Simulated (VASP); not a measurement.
An input for the unnamed code (written as the equivalent of a VASP run, and not itself run):

Unnamed-code input:
```yaml
crystal:
  lattice:
    - [3.0372600, 0.0000000, 0.0000000]
    - [0.0000000, 3.0372600, 0.0000000]
    - [0.0000000, 0.0000000, 3.6934900]
  atoms:
    - { symbol: Cd, position: [-0.0108960, 0.0084010, -0.0004200] }
    - { symbol: Pd, position: [0.5108960, 0.4915990, 0.5004200] }
kpoints:
  mp_grid: { grid: [9, 9, 8] }
hamiltonian:
  xc: lda
  pseudopotentials: { kind: paw }
magnetization: { noncollinear: true, spin_orbit: true }
scf:
  occupations: { method: fermi_dirac, width: 0.1 }
  max_iter: 100
output: { forces: true, stress: true, eigenvalues: true }
```

### Question
Translate this input to VASP (INCAR, KPOINTS, POSCAR, choice of POTCAR).

### Answer
This is not unique; one that fits is 
**INCAR**
```
SYSTEM = CdPd
PREC = Accurate
ENCUT = 300
EDIFF = 1E-6
NELM = 100
ALGO = Normal
LREAL = .FALSE.
LASPH = .TRUE.
ISMEAR = -1
SIGMA = 0.1
LMAXMIX = 4
LWAVE = .FALSE.
LCHARG = .FALSE.
ISIF = 2
LSORBIT = .TRUE.
LNONCOLLINEAR = .TRUE.
MAGMOM = 0.0 0.0 0.0 0.0 0.0 0.0
GGA_COMPAT = .FALSE.
LORBIT = 11
```

File POSCAR:
```
CdPd
1.0
  3.0372600000   0.0000000000   0.0000000000
  0.0000000000   3.0372600000   0.0000000000
  0.0000000000   0.0000000000   3.6934900000
Cd Pd
1 1
Cartesian
 -0.0330939850   0.0255160213  -0.0015512658
  1.5517239850   1.4931139787   1.8482962658
```

KPOINTS:
```
Automatic mesh
0
Gamma
9 9 8
0 0 0
```

POTCAR, in this order: Cd Pd (LDA.64 set). Program: vasp_ncl.

Limits of the translation: each code has its own PAW files, so the cut-off isn't converted (ENCUT is set for VASP's; basis.ecutwfc is left out, and the unnamed code then takes the one that its files recommend); the unnamed code stops its SCF on the density residual and VASP on the energy change (EDIFF); the unnamed code's lda is the Perdew-Wang form, while the LDA potentials of VASP carry Perdew-Zunger's.

The structure comes from a computed database's CdPd entry; how it stands against other phases isn't given here. The cell was not relaxed at this level, atoms are displaced from their ideal sites. The run is one of a series of settings (GGA_COMPAT = .FALSE., LNONCOLLINEAR = .TRUE., LSORBIT = .TRUE., MAGMOM = 0.0 0.0 0.0 0.0 0.0 0.0, program vasp_ncl against the base run), some of them coarse on purpose.
